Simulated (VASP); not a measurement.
# AgI (zinc blende): computed properties

All values below come from LDA (Ceperley-Alder, Perdew-Zunger), VASP's LDA PAW potentials (set 64) (plane waves; VASP 6.6.1).

| Item | Value |
|---|---|
| space group | F-43m (216) |
| cell | a = b = c = 6.342 Å, α = β = γ = 90.00° |
| volume per atom | 31.88 Å^3/atom |
| band gap (over mesh and band path) | 1.09 eV |
| smallest direct gap (over mesh and band path) | 1.09 eV |
| band-edge character without spin-orbit coupling | direct, Γ to Γ |
| band gap with spin-orbit coupling | 0.86 eV |
| density | 6.11 g/cm³ |
| optical Γ-point spectrum (without LO–TO splitting) | 119 (×3) cm⁻¹ |

```yaml
crystal:
  lattice:
    - [0.00000, 3.17099, 3.17099]
    - [3.17099, 0.00000, 3.17099]
    - [3.17099, 3.17099, 0.00000]
  atoms:
    - { symbol: Ag, position: [0.00000, 0.00000, 0.00000] }
    - { symbol: I, position: [0.25000, 0.25000, 0.25000] }
```

Unless said otherwise, spin-orbit coupling is left out, though it shifts the bands of the heavy elements here.

The compound is AgI in the zinc blende structure, whereas wurtzite is the usual form. It was relaxed first, which changed the volume by -7 %. Symmetry was kept, so distortions that lower it aren't found.
